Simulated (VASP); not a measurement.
Calculation: PBEsol GGA, VASP's PBE PAW potentials (set 64) (plane waves; VASP).

Input for VASP

INCAR:
```
SYSTEM = HgO
PREC = Accurate
ENCUT = 520
EDIFF = 1E-7
NELM = 100
ALGO = Normal
LREAL = .FALSE.
LASPH = .TRUE.
ISMEAR = -5
GGA = PS
LMAXMIX = 6
LWAVE = .FALSE.
LCHARG = .TRUE.
LORBIT = 11
NEDOS = 601
ISIF = 2
LEFG = .TRUE.
```

### KPOINTS
```
Automatic mesh
0
Gamma
8 8 3
0 0 0
```

File POSCAR:
```
HgO
1
    3.5974708826     0.0000000000    -0.0000000000
   -1.7987354413     3.1155010018     0.0000000000
    0.0000000000    -0.0000000000     8.7318934675
Hg O
3 3
Direct
  0.2464021626   0.2464021626   0.5000000000
  0.7535978374   0.0000000000   0.8333330000
  0.0000000000   0.7535978374   0.1666670000
  0.5340392184   0.5340392184   0.0000000000
  0.4659607816   0.0000000000   0.3333330000
  1.0000000000   0.4659607816   0.6666670000
```

POTCAR, in this order: Hg O (PBE.64 set). Program: vasp_std.

Output

**OSZICAR**
```
       N       E                     dE             d eps       ncg     rms          rms(c)
DAV:   1     0.473139919852E+03    0.47314E+03   -0.28937E+04  1600   0.166E+03
DAV:   2     0.846029822527E+01   -0.46468E+03   -0.45247E+03  1744   0.427E+02
DAV:   3    -0.237077937856E+02   -0.32168E+02   -0.31900E+02  1944   0.113E+02
DAV:   4    -0.241020499520E+02   -0.39426E+00   -0.39405E+00  1664   0.137E+01
DAV:   5    -0.241052548086E+02   -0.32049E-02   -0.32047E-02  1896   0.111E+00    0.234E+01
DAV:   6    -0.194399173257E+02    0.46653E+01   -0.24375E+01  2376   0.530E+01    0.166E+01
DAV:   7    -0.192893304320E+02    0.15059E+00   -0.28304E+00  1600   0.133E+01    0.983E+00
DAV:   8    -0.192753608257E+02    0.13970E-01   -0.11653E+00  1752   0.665E+00    0.211E+00
DAV:   9    -0.191997352739E+02    0.75626E-01   -0.30878E-01  2208   0.420E+00    0.412E-01
DAV:  10    -0.192016031311E+02   -0.18679E-02   -0.28087E-02  1672   0.110E+00    0.182E-01
DAV:  11    -0.192016001811E+02    0.29500E-05   -0.11102E-03  1896   0.221E-01    0.839E-02
DAV:  12    -0.192015900453E+02    0.10136E-04   -0.25967E-04  1760   0.105E-01    0.181E-02
DAV:  13    -0.192015921120E+02   -0.20667E-05   -0.23734E-05  1760   0.309E-02    0.631E-03
DAV:  14    -0.192015923593E+02   -0.24729E-06   -0.19901E-06  1752   0.862E-03    0.196E-03
DAV:  15    -0.192015923863E+02   -0.27063E-07   -0.10623E-07  1056   0.197E-03
   1 F= -.19201592E+02 E0= -.19201592E+02  d E =0.000000E+00
```

### OUTCAR
```
------------------------ aborting loop because EDIFF is reached ----------------------------------------
  FORCE on cell =-STRESS in cart. coord.  units (eV):
  Direction    XX          YY          ZZ          XY          YZ          ZX
  --------------------------------------------------------------------------------------
  Total        0.0168072      0.0168072     -0.0273930      0.0000000      0.0000000      0.0000000
  in kB        0.2751519      0.2751519     -0.4484534      0.0000000      0.0000000      0.0000000
  external PRESSURE =       0.0339501 kB  Pullay stress =       0.0000000 kB
  volume of cell :       97.87
      direct lattice vectors                 reciprocal lattice vectors
     3.597470883  0.000000000  0.000000000     0.277973063  0.160487832  0.000000000
    -1.798735441  3.115501002  0.000000000     0.000000000  0.320975663  0.000000000
     0.000000000  0.000000000  8.731893468     0.000000000  0.000000000  0.114522698
  FREE ENERGIE OF THE ION-ELECTRON SYSTEM (eV)
  ---------------------------------------------------
  free  energy   TOTEN  =       -19.2015923863 eV

  energy  without entropy=      -19.2015923863  energy(sigma->0) =      -19.20159239

 total charge

# of ion       s       p       d       tot
------------------------------------------
    1        0.727   0.334   9.379  10.441
    2        0.727   0.334   9.379  10.441
    3        0.727   0.334   9.379  10.441
    4        1.579   3.292   0.000   4.870
    5        1.579   3.292   0.000   4.870
    6        1.579   3.292   0.000   4.870
--------------------------------------------------
tot          6.917  10.878  28.138  45.933
```
(Selected blocks of OUTCAR.)

Without a dispersion term in the relaxation, distances and binding between the weakly bound layers, chains or molecules are unreliable, and so is what depends on them.

The structure comes from a computed database's HgO entry (P3_121); how it stands against other phases isn't given here. It was relaxed first.
